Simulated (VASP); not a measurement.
AgI (wurtzite):

```xyz
4
Lattice="2.2950 -3.9751 0.0000 2.2950 3.9751 0.0000 0.0000 0.0000 7.5100" Properties=species:S:1:pos:R:3 pbc="T T T"
Ag     2.2950    -1.3250     3.7550
Ag     2.2950     1.3250     0.0000
I      2.2950    -1.3250     6.5713
I      2.2950     1.3250     2.8163
```

The lowest empty band near Γ, direction a*, from PBE with spin-orbit coupling in VASP (PAW); its two spin partners are averaged. The gap over the points computed is 1.14 eV, and the next band on that side lies 1.26 eV away at the edge.

Settings: 400 eV cut-off, 6×6×4 Γ-centred mesh, Gaussian smearing of 0.050 eV, potentials Ag I.

| distance from the edge in k (1/Å) | distance in energy (meV) |
|---|---|
| 0.025 | 14.4 |
| 0.035 | 28.0 |
| 0.050 | 55.8 |
| 0.070 | 105.2 |

**Question.** Fit E(1 + αE) = ħ²k²/2m* (ħ²/2m0 = 3.810 eV Å²) and predict the row at 0.095 1/Å.

**Answer.** Least squares on the energies gives the electron mass m* = 0.163 m0 and α = 0.84 per eV, and so 182.8 meV. The run gave 182.7 meV, -0.1 meV from the fit.

Left out are points nearer to the edge than 0.025 1/Å, where the levels' rounding to 0.1 meV weighs most.

The compound is AgI in the wurtzite structure. The cell was not relaxed at this level.
